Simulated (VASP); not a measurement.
## Quasiparticle energies of ZnSe (Stilleite) in VASP

Wanted: how far GW moves the Kohn-Sham levels of ZnSe (Stilleite). The cell is of the zinc-blende type, one of the forms listed for this formula. The start is a cell from a database of measured crystal structures.

Main program and level: VASP 6.6.1; LDA, spin-orbit coupling; plane waves and PAW (Se_GW, Zn_sv_GW), in the first sound run; inputs show where later runs differ.

**1. Starting point**

The structure is cubic, space group F-43m (No. 216). Conventional cell: a = 5.668 Å, b = 5.668 Å, c = 5.668 Å, α = 90.00°, β = 90.00°, γ = 90.00°. Nearest to Se lie 4 Zn at 2.45 Å. Nearest to Zn lie 4 Se at 2.45 Å. Farther neighbours and most contacts between anions are not listed.

Coordinates:

```cif
data_structure
_symmetry_space_group_name_H-M 'P 1'
_symmetry_Int_Tables_number 1
_cell_length_a 4.0076
_cell_length_b 4.0076
_cell_length_c 4.0076
_cell_angle_alpha 60.000
_cell_angle_beta 60.000
_cell_angle_gamma 60.000
_cell_volume 45.51
loop_
_atom_site_label
_atom_site_type_symbol
_atom_site_fract_x
_atom_site_fract_y
_atom_site_fract_z
_atom_site_occupancy
Se1 Se 0.75000 0.75000 0.75000 1
Zn2 Zn 0.00000 0.00000 0.00000 1
```

**2. Ground state**

The orbitals come from a self-consistent LDA run with a tight EDIFF and a narrow smearing. KPOINTS_OPT adds the bands along a path, which shows whether the mesh holds the band edges.

INCAR reads:

```
SYSTEM = ZnSe
PREC = Accurate
ENCUT = 430
EDIFF = 1E-08
NELM = 100
ISMEAR = 0
SIGMA = 0.01
LREAL = .FALSE.
ALGO = Normal
GGA = CA
LNONCOLLINEAR = .TRUE.
MAGMOM = 0 0 0 0 0 0
NBANDS = 38
GGA_COMPAT = .FALSE.
LASPH = .TRUE.
LSORBIT = .TRUE.
LORBIT = 11
LWAVE = .TRUE.
LCHARG = .FALSE.
KPAR = 8
```

POSCAR reads:

```
ZnSe
1.0
    0.0000000000      2.8338000000      2.8338000000
    2.8338000000      0.0000000000      2.8338000000
    2.8338000000      2.8338000000      0.0000000000
Se Zn
1 1
Direct
    0.7500000000      0.7500000000      0.7500000000
    0.0000000000      0.0000000000      0.0000000000
```

KPOINTS reads:

```
Automatic mesh
0
Gamma
4 4 4
0 0 0
```

KPOINTS_OPT reads:

```
Line mode
12
Line-mode
Reciprocal
  0.00000000   0.00000000   0.00000000 GAMMA
  0.50000000   0.00000000   0.50000000 X

  0.50000000   0.00000000   0.50000000 X
  0.50000000   0.25000000   0.75000000 W

  0.50000000   0.25000000   0.75000000 W
  0.37500000   0.37500000   0.75000000 K

  0.37500000   0.37500000   0.75000000 K
  0.00000000   0.00000000   0.00000000 GAMMA

  0.00000000   0.00000000   0.00000000 GAMMA
  0.50000000   0.50000000   0.50000000 L

  0.50000000   0.50000000   0.50000000 L
  0.62500000   0.25000000   0.62500000 U

  0.62500000   0.25000000   0.62500000 U
  0.50000000   0.25000000   0.75000000 W

  0.50000000   0.25000000   0.75000000 W
  0.50000000   0.50000000   0.50000000 L

  0.50000000   0.50000000   0.50000000 L
  0.37500000   0.37500000   0.75000000 K

  0.62500000   0.25000000   0.62500000 U
  0.50000000   0.00000000   0.50000000 X
```

Potentials, in the order of the species: Se_GW and Zn_sv_GW (LDA family, release 64).

Started as:

```sh
$ mpirun -np 8 vasp_ncl
```

What it wrote:

```text
[banner, memory and clock lines left out]
running    8 mpi-ranks, on    1 nodes
 distrk:  each k-point on    1 cores,    8 groups
 distr:  one band on    1 cores,    1 groups

 POSCAR found type information on POSCAR SeZn
 POSCAR found :  2 types and       2 ions
|                                                                             |
|           W    W    AA    RRRRR   N    N  II  N    N   GGGG   !!!           |
|           W    W   A  A   R    R  NN   N  II  NN   N  G    G  !!!           |
|           W    W  A    A  R    R  N N  N  II  N N  N  G       !!!           |
|           W WW W  AAAAAA  RRRRR   N  N N  II  N  N N  G  GGG   !            |
|           WW  WW  A    A  R   R   N   NN  II  N   NN  G    G                |
|           W    W  A    A  R    R  N    N  II  N    N   GGGG   !!!           |
|                                                                             |
|     For optimal performance we recommend to set                             |
|       NCORE = 2 up to number-of-cores-per-socket                            |
|     NCORE specifies how many cores store one orbital (NPAR=cpu/NCORE).      |
|     This setting can greatly improve the performance of VASP for DFT.       |
|     The default, NCORE=1 might be grossly inefficient on modern             |
|     multi-core architectures or massively parallel machines. Do your        |
|     Unfortunately you need to use the default for GW and RPA                |
|     calculations (for HF NCORE is supported but not extensively tested      |
|     yet).                                                                   |
|                                                                             |

 LDA part: xc-table for (Slater(with rela. corr.)+CA(PZ))
 , standard interpolation
 POSCAR, INCAR and KPOINTS ok, starting setup
 FFT: planning ... GRIDC
 FFT: planning ... GRID_SOFT
 FFT: planning ... GRID
 WAVECAR not read
 entering main loop
       N       E                     dE             d eps       ncg     rms          rms(c)
DAV:   1     0.332369273315E+03    0.33237E+03   -0.13606E+04  1322   0.403E+03
DAV:   2     0.253342906720E+02   -0.30703E+03   -0.29131E+03  1456   0.118E+03
DAV:   3    -0.642598133137E+01   -0.31760E+02   -0.31580E+02  1464   0.352E+02
DAV:   4    -0.761982011158E+01   -0.11938E+01   -0.11929E+01  1364   0.457E+01
DAV:   5    -0.767496967985E+01   -0.55150E-01   -0.55140E-01  1224   0.167E+01    0.258E+00
DAV:   6    -0.737442932179E+01    0.30054E+00   -0.63644E-01  1400   0.977E+01    0.129E+00
DAV:   7    -0.734328677364E+01    0.31143E-01   -0.34491E-01  1224   0.286E+01    0.580E-01
DAV:   8    -0.733832508147E+01    0.49617E-02   -0.13386E-02  1464   0.934E+00    0.291E-01
DAV:   9    -0.733716027173E+01    0.11648E-02   -0.27181E-03  1248   0.715E-01    0.390E-02
DAV:  10    -0.733715205983E+01    0.82119E-05   -0.19942E-04  1468   0.434E-01    0.244E-02
DAV:  11    -0.733715230993E+01   -0.25010E-06   -0.75659E-06  1284   0.529E-02    0.965E-03
DAV:  12    -0.733715330954E+01   -0.99961E-06   -0.10904E-06  1280   0.372E-02    0.182E-03
DAV:  13    -0.733715336824E+01   -0.58698E-07   -0.26894E-07  1368   0.416E-02    0.960E-04
DAV:  14    -0.733715335552E+01    0.12717E-07   -0.81493E-08  1188   0.250E-02    0.152E-04
DAV:  15    -0.733715335537E+01    0.14643E-09   -0.10891E-09   528   0.255E-03
   1 F= -.73371534E+01 E0= -.73371534E+01  d E =-.223930E-86  mag=     0.0000    -0.0000    -0.0000
 Start KPOINTS_OPT (optional k-point list driver)
k-point batch [1-10\120]
       N       E                     dE             ncg
DAV:   1    -0.411755276098E+04   -0.69577E+04     1344
DAV:   2    -0.723401267764E+04   -0.31165E+04     1456
DAV:   3    -0.756258805501E+04   -0.32858E+03     1488
DAV:   4    -0.757455012284E+04   -0.11962E+02     1352
DAV:   5    -0.757515454322E+04   -0.60442E+00     1264
DAV:   6    -0.757519971367E+04   -0.45170E-01     1400
DAV:   7    -0.757520109066E+04   -0.13770E-02     1232
DAV:   8    -0.757520132870E+04   -0.23804E-03     1408
DAV:   9    -0.757520133440E+04   -0.56914E-05     1232
DAV:  10    -0.757520133528E+04   -0.88828E-06     1256
DAV:  11    -0.757520133532E+04   -0.34738E-07      912
DAV:  12    -0.757520133532E+04   -0.38171E-08      672
[...]
k-point batch [111-120\120]
       N       E                     dE             ncg
DAV:   1    -0.428289622288E+04   -0.12797E+05     1322
DAV:   2    -0.731692980484E+04   -0.30340E+04     1448
DAV:   3    -0.763901523931E+04   -0.32209E+03     1432
DAV:   4    -0.765328442920E+04   -0.14269E+02     1408
DAV:   5    -0.765399038555E+04   -0.70596E+00     1232
DAV:   6    -0.765406091268E+04   -0.70527E-01     1392
DAV:   7    -0.765406302240E+04   -0.21097E-02     1208
DAV:   8    -0.765406338950E+04   -0.36711E-03     1376
DAV:   9    -0.765406339994E+04   -0.10440E-04     1208
DAV:  10    -0.765406340162E+04   -0.16785E-05     1304
DAV:  11    -0.765406340169E+04   -0.68869E-07      936
DAV:  12    -0.765406340170E+04   -0.10808E-07      928
DAV:  13    -0.765406340170E+04   -0.16462E-08      760
 writing wavefunctions
```

It took 51 s on 8 MPI ranks of Intel Xeon 6975P-C (Granite Rapids), shared host; peak memory 1.9 GiB; 6.5 min of CPU time.

Lines that name or quote the potential files are left out of all logs, and their timing lines are given in words.

Parts of OUTCAR (step 2):

```text
ion  position               nearest neighbor table
   1  0.750  0.750  0.750-   2 2.45   2 2.45   2 2.45   2 2.45
   2  0.000  0.000  0.000-   1 2.45   1 2.45   1 2.45   1 2.45

  LATTYP: Found a face centered cubic cell.
 ALAT       =     5.6676000000

 Subroutine GETGRP returns: Found 24 space group operations
 (whereof 24 operations were pure point group operations)

The static configuration has the point symmetry T_d .

 Found     10 irreducible k-points:

   k-points           NKPTS =     10   k-points in BZ     NKDIM =     10   number of bands    NBANDS=     38

   dimension x,y,z NGX =    28 NGY =   28 NGZ =   28
   dimension x,y,z NGXF=    56 NGYF=   56 NGZF=   56

   ENCUT  =  430.0 eV  31.60 Ry    5.62 a.u.   6.78  6.78  6.78*2*pi/ulx,y,z

   NELECT =      26.0000    total number of electrons

 k-points in reciprocal lattice and weights: Automatic mesh
   0.00000000  0.00000000  0.00000000       0.016
   0.25000000  0.00000000  0.00000000       0.062
  -0.25000000  0.00000000  0.00000000       0.062
   0.50000000  0.00000000  0.00000000       0.062
   0.25000000  0.25000000  0.00000000       0.094
   0.50000000  0.25000000  0.00000000       0.188
   0.50000000 -0.25000000  0.00000000       0.188
  -0.25000000  0.25000000  0.00000000       0.188
   0.50000000  0.50000000  0.00000000       0.047
  -0.25000000  0.50000000  0.25000000       0.094

 average (electrostatic) potential at core
       1 -61.1856       2 -80.6283

 E-fermi :   2.7376

 k-point     1 :       0.0000    0.0000    0.0000
  band No.  band energies     occupation
    ...
     22       2.2058      1.00000
     23       2.5995      1.00000
     24       2.5995      1.00000
     25       2.5995      1.00000
     26       2.5995      1.00000
     27       3.4992      0.00000
     28       3.4992      0.00000
     29       8.0414      0.00000
     30       8.0414      0.00000
     31       8.1925      0.00000
    ...

 k-point     2 :       0.2500    0.0000    0.0000
  band No.  band energies     occupation
    ...
     22      -0.6654      1.00000
     23       1.8621      1.00000
     24       1.8621      1.00000
     25       2.0997      1.00000
     26       2.1126      1.00000
     27       5.0138      0.00000
     28       5.0138      0.00000
     29       8.7262      0.00000
     30       8.7262      0.00000
     31       8.8255      0.00000
    ...

 k-point     3 :      -0.2500    0.0000    0.0000
  band No.  band energies     occupation
    ...
     22      -0.6654      1.00000
     23       1.8621      1.00000
     24       1.8621      1.00000
     25       2.0997      1.00000
     26       2.1126      1.00000
     27       5.0138      0.00000
     28       5.0138      0.00000
     29       8.7262      0.00000
     30       8.7262      0.00000
     31       8.8255      0.00000
    ...

  Total       -0.9066654     -0.9066654     -0.9066654     -0.0000000      0.0000000     -0.0000000
  in kB      -31.9168526    -31.9168526    -31.9168526     -0.0000000      0.0000000     -0.0000000
  external PRESSURE =     -31.9168526 kB  Pullay stress =       0.0000000 kB

  energy-cutoff  :      430.00
  volume of cell :       45.51
      direct lattice vectors                 reciprocal lattice vectors
     0.000000000  2.833800000  2.833800000    -0.176441527  0.176441527  0.176441527
     2.833800000  0.000000000  2.833800000     0.176441527 -0.176441527  0.176441527
     2.833800000  2.833800000  0.000000000     0.176441527  0.176441527 -0.176441527

 POSITION                                       TOTAL-FORCE (eV/Angst)
 -----------------------------------------------------------------------------------
      4.25070      4.25070      4.25070         0.000000      0.000000      0.000000
      0.00000      0.00000      0.00000        -0.000000     -0.000000     -0.000000
 -----------------------------------------------------------------------------------
    total drift:                                0.000001      0.000001      0.000001

  FREE ENERGIE OF THE ION-ELECTRON SYSTEM (eV)
  ---------------------------------------------------
  free  energy   TOTEN  =        -7.3371533554 eV

  energy  without entropy=       -7.3371533554  energy(sigma->0) =       -7.33715336

 Spin-Orbit-Coupling matrix elements
 Ion:    1  E_soc:     -0.0456772
 Ion:    2  E_soc:     -0.1344062

 total charge
# of ion       s       p       d       f       tot
--------------------------------------------------
    1        1.423   2.386   0.029   0.000   3.838
    2        2.301   6.196   9.452   0.002  17.951
--------------------------------------------------
tot          3.724   8.582   9.481   0.002  21.789

 magnetization (x)
# of ion       s       p       d       f       tot
--------------------------------------------------
    1       -0.000  -0.000  -0.000   0.000  -0.000
    2        0.000  -0.000   0.000   0.000  -0.000
--------------------------------------------------
tot         -0.000  -0.000   0.000   0.000  -0.000

 magnetization (y)
# of ion       s       p       d       f       tot
--------------------------------------------------
    1        0.000   0.000  -0.000   0.000   0.000
    2        0.000  -0.000   0.000   0.000  -0.000
--------------------------------------------------
tot          0.000  -0.000  -0.000   0.000  -0.000

 magnetization (z)
# of ion       s       p       d       f       tot
--------------------------------------------------
    1       -0.000  -0.000  -0.000   0.000  -0.000
    2       -0.000  -0.000   0.000   0.000  -0.000
--------------------------------------------------
tot         -0.000  -0.000   0.000   0.000  -0.000

[... 3 further parts left out ...]
```

LASPH is switched on together with spin-orbit coupling, so the change from the scalar run holds both.

This step gave:

```yaml
free_energy_toten: -7.337 eV
fermi_energy: 2.738 eV
pressure: -3.192 GPa
least_gap_on_mesh_and_path: 0.8997 eV
least_direct_gap_on_mesh_and_path: 0.8997 eV
```

The spin moment in the PAW sphere vanishes on all atoms.

On-site spin-orbit energy by atom:

```
atom  on-site spin-orbit energy (eV)
 Se1                          -0.046
 Zn2                          -0.134
```

The highest empty bands on the path are converged less tightly, to about 0.1 eV. Electronic bands along the path, in eV, zero at the valence-band top; v1 is the highest filled band, c1 the lowest empty one:

```
          point     v4     v3     v2     v1    c1    c2    c3    c4
              Γ   0.00   0.00   0.00   0.00  0.90  0.90  5.44  5.44
0.45 of the way  -1.34  -1.34  -1.15  -1.15  3.57  3.57  3.83  3.83
              X  -2.43  -2.43  -2.26  -2.26  2.65  2.65  3.17  3.17
0.55 of the way  -2.81  -2.69  -2.60  -2.59  3.69  3.72  4.10  4.19
              W  -3.06  -2.88  -2.83  -2.81  5.10  5.19  5.30  5.39
0.45 of the way  -3.23  -3.11  -2.41  -2.37  4.12  4.17  5.29  5.41
              K  -3.34  -3.23  -1.94  -1.94  3.27  3.27  5.27  5.38
0.45 of the way  -2.20  -2.11  -0.74  -0.73  3.59  3.67  5.79  5.88
              Γ   0.00   0.00   0.00   0.00  0.90  0.90  5.44  5.44
0.45 of the way  -0.68  -0.68  -0.44  -0.42  2.40  2.40  6.02  6.02
              L  -1.13  -1.13  -0.89  -0.89  2.21  2.21  6.09  6.09
0.45 of the way  -2.28  -2.21  -1.33  -1.33  3.36  3.40  5.51  5.54
              U  -3.34  -3.23  -1.94  -1.94  3.27  3.27  5.27  5.38
0.45 of the way  -3.26  -3.14  -2.30  -2.26  3.89  3.92  5.29  5.41
              W  -3.06  -2.88  -2.83  -2.81  5.10  5.19  5.30  5.39
0.45 of the way  -2.79  -2.70  -1.75  -1.70  4.07  4.15  5.21  5.23
              L  -1.13  -1.13  -0.89  -0.89  2.21  2.21  6.09  6.09
0.45 of the way  -2.28  -2.21  -1.33  -1.33  3.36  3.40  5.51  5.54
              K  -3.34  -3.23  -1.94  -1.94  3.27  3.27  5.27  5.38
      jump to U  -3.34  -3.23  -1.94  -1.94  3.27  3.27  5.27  5.38
0.45 of the way  -2.84  -2.77  -2.21  -2.21  2.95  2.96  3.86  3.92
              X  -2.43  -2.43  -2.26  -2.26  2.65  2.65  3.17  3.17
```

Of the projections kept (Se, Zn), the largest for each band there; the rest of the weight can lie on other orbitals:

```
point       v4       v3       v2       v1       c1       c2       c3       c4
    Γ  Se 0.83  Se 0.83  Se 0.83  Se 0.83  Se 0.58  Se 0.58  Zn 0.61  Zn 0.61
    X  Se 0.84  Se 0.84  Se 0.83  Se 0.83  Zn 0.51  Zn 0.51  Zn 0.56  Zn 0.56
    W  Se 0.73  Se 0.73  Se 0.84  Se 0.81  Se 0.69  Se 0.79  Se 0.68  Se 0.63
    K  Se 0.76  Se 0.76  Se 0.82  Se 0.82  Zn 0.53  Zn 0.53  Se 0.68  Se 0.68
    Γ  Se 0.83  Se 0.83  Se 0.83  Se 0.83  Se 0.58  Se 0.58  Zn 0.61  Zn 0.61
    L  Se 0.81  Se 0.81  Se 0.82  Se 0.82  Zn 0.54  Zn 0.54  Zn 0.51  Zn 0.51
```

The cell has a gap of 0.900 eV on mesh and path and a pressure of -3.2 GPa, which holds the misfit of the given cell and coordinates with this functional, and any error of cutoff, mesh and data sets.

[end of part 1 of 4]

[Lines on the potential files, build, host, timing and source positions are cut from VASP's logs without a mark.]

[Logs are printed without paths, hosts, clocks, repeated set-up lines and the standing remarks that a program may print on its own settings, such as how far it seeks lower states.]

[Hosts, paths, dates, database ids (printed as entryN), source tags and the programs' standing remarks are cut or masked in the printed files.]

[Pressures printed for these runs are not shown converged in the cutoff: they can be off by several GPa and have the wrong sign.]

[In band tables of VASP the shares of atoms and orbitals are scaled to a sum of 1 inside the atoms' spheres.]
